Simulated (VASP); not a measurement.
All values below come from LDA (Ceperley-Alder, Perdew-Zunger), VASP's LDA PAW potentials (set 64) (plane waves; VASP 6.6.1).

VASP input:

File KPOINTS:
```
Automatic mesh
0
Gamma
  4 4 4
0 0 0
```

### INCAR
```
SYSTEM = IrF3
PREC = Accurate; ENCUT = 400; LREAL = .FALSE.
LASPH = .TRUE.
EDIFF = 1E-6; NELM = 100; ALGO = Normal
LMAXMIX = 6
ISMEAR = -1; SIGMA = 0.05
ISIF = 2
LWAVE = .FALSE.; LCHARG = .FALSE.
```

### POSCAR
```
IrF3
1
    2.5044870000     1.4459660000     4.6177860000
   -2.5044870000     1.4459660000     4.6177860000
    0.0000000000    -2.8919320000     4.6177860000
Ir F
2 6
Direct
  0.0000000000   0.0000000000   0.0000000000
  0.5000000000   0.5000000000   0.5000000000
  0.9208700000   0.2500000000   0.5791300000
  0.0791300000   0.7500000000   0.4208700000
  0.5791300000   0.9208700000   0.2500000000
  0.4208700000   0.0791300000   0.7500000000
  0.2500000000   0.5791300000   0.9208700000
  0.7500000000   0.4208700000   0.0791300000
```

POTCAR, in this order: Ir F (LDA.64 set). Program: vasp_std.

The resulting files:

### OSZICAR
```
       N       E                     dE             d eps       ncg     rms          rms(c)
DAV:   1     0.562500100960E+03    0.56250E+03   -0.28192E+04   944   0.134E+03
DAV:   2     0.916019779988E+01   -0.55334E+03   -0.53502E+03   956   0.416E+02
DAV:   3    -0.479862301812E+02   -0.57146E+02   -0.54806E+02  1144   0.137E+02
DAV:   4    -0.499292506462E+02   -0.19430E+01   -0.19268E+01  1072   0.277E+01
DAV:   5    -0.499839176991E+02   -0.54667E-01   -0.54622E-01  1124   0.445E+00    0.358E+01
DAV:   6    -0.450904939764E+02    0.48934E+01   -0.20747E+01  1384   0.366E+01    0.228E+01
DAV:   7    -0.446639227207E+02    0.42657E+00   -0.17262E+00  1376   0.118E+01    0.133E+01
DAV:   8    -0.445288162957E+02    0.13511E+00   -0.33132E-01  1436   0.534E+00    0.122E+00
DAV:   9    -0.445227271298E+02    0.60892E-02   -0.43258E-02  1008   0.148E+00    0.313E-01
DAV:  10    -0.445212941997E+02    0.14329E-02   -0.10983E-02  1384   0.922E-01    0.259E-01
DAV:  11    -0.445211723055E+02    0.12189E-03   -0.12797E-03  1036   0.296E-01    0.104E-01
DAV:  12    -0.445211691897E+02    0.31158E-05   -0.48844E-05  1152   0.664E-02    0.102E-02
DAV:  13    -0.445211689375E+02    0.25215E-06   -0.11789E-05  1004   0.222E-02    0.334E-03
DAV:  14    -0.445211690129E+02   -0.75340E-07   -0.17202E-06   528   0.105E-02
   1 F= -.44521169E+02 E0= -.44521158E+02  d E =-.218483E-04
```

**OUTCAR**
```
------------------------ aborting loop because EDIFF is reached ----------------------------------------
  FORCE on cell =-STRESS in cart. coord.  units (eV):
  Direction    XX          YY          ZZ          XY          YZ          ZX
  --------------------------------------------------------------------------------------
  Total      -14.0458165    -14.0458118    -13.6869135     -0.0000000      0.0000000      0.0000000
  in kB     -224.2826390   -224.2825634   -218.5517001     -0.0000000      0.0000000      0.0000000
  external PRESSURE =    -222.3723008 kB  Pullay stress =       0.0000000 kB
  volume of cell :      100.34
      direct lattice vectors                 reciprocal lattice vectors
     2.504487000  1.445966000  4.617786000     0.199641683  0.115263199  0.072184665
    -2.504487000  1.445966000  4.617786000    -0.199641683  0.115263199  0.072184665
     0.000000000 -2.891932000  4.617786000     0.000000000 -0.230526398  0.072184665
 POSITION                                       TOTAL-FORCE (eV/Angst)
 -----------------------------------------------------------------------------------
      0.00000      0.00000      0.00000         0.000000      0.000000      0.000000
      0.00000      0.00000      6.92668         0.000000      0.000000      0.000000
      1.68019      0.01823      8.08113        -0.275456     -0.477103      0.000000
     -1.68019     -0.01823      5.77223         0.275456      0.477103      0.000000
     -0.85588      1.44597      8.08113         0.550911      0.000000     -0.000000
      0.85588     -1.44597      5.77223        -0.550911      0.000000     -0.000000
     -0.82430     -1.46420      8.08113        -0.275456      0.477103      0.000000
      0.82430      1.46420      5.77223         0.275456     -0.477103      0.000000
 -----------------------------------------------------------------------------------
    total drift:                               -0.000000      0.000000      0.000000
  FREE ENERGIE OF THE ION-ELECTRON SYSTEM (eV)
  ---------------------------------------------------
  free  energy   TOTEN  =       -44.5211690129 eV

  energy  without entropy=      -44.5211471646  energy(sigma->0) =      -44.52115809
```
(Selected blocks of OUTCAR.)

OUTCAR:
```
 val. band max:        2.1856506946   @ k =   0.0000   0.0000   0.0000

 cond. band min:       3.0794438821   @ k =   0.5000   0.5000   0.0000


 Fermi energy:         2.5711357144

 k-point     1 :       0.0000    0.0000    0.0000
  band No.  band energies     occupation
      1     -22.2196      2.00000
      2     -21.6427      2.00000
      3     -21.6427      2.00000
      4     -21.3701      2.00000
      5     -21.2886      2.00000
      6     -21.2886      2.00000
      7      -6.3575      2.00000
      8      -6.3575      2.00000
      9      -6.3099      2.00000
     10      -4.9708      2.00000
     11      -4.9708      2.00000
     12      -4.7628      2.00000
     13      -4.6488      2.00000
     14      -4.6488      2.00000
     15      -4.0485      2.00000
     16      -3.6132      2.00000
     17      -3.4745      2.00000
     18      -2.5953      2.00000
     19      -2.5953      2.00000
     20      -2.4959      2.00000
     21      -2.4959      2.00000
     22      -2.0789      2.00000
     23      -2.0789      2.00000
     24      -2.0614      2.00000
     25       0.6222      2.00000
     26       0.6222      2.00000
     27       0.6903      2.00000
     28       1.2851      2.00000
     29       1.2851      2.00000
     30       2.1857      1.99910
     31       3.2312      0.00000
     32       3.2312      0.00000
     33       4.6135      0.00000
     34       5.1810      0.00000
     35       5.1810      0.00000
     36      10.8675      0.00000

 k-point     2 :       0.2500    0.0000    0.0000
  band No.  band energies     occupation
      1     -22.0842      2.00000
      2     -21.6381      2.00000
      3     -21.5955      2.00000
      4     -21.4081      2.00000
      5     -21.3887      2.00000
      6     -21.3610      2.00000
      7      -6.1272      2.00000
      8      -6.1151      2.00000
      9      -6.0878      2.00000
     10      -5.1369      2.00000
     11      -5.0886      2.00000
     12      -4.9043      2.00000
...
```

At this cut-off the stress carries a Pulay error, which pulls relaxed volumes low.  Unless said otherwise, spin-orbit coupling is left out, though it shifts the bands of the heavy elements here.

The structure comes from a computed database's IrF3 entry (R-3c); how it stands against other phases isn't given here. The cell was not relaxed at this level. The run is one of a series of settings (KPOINTS 4×4×4 Γ-centred mesh against the base run), some of them coarse on purpose.
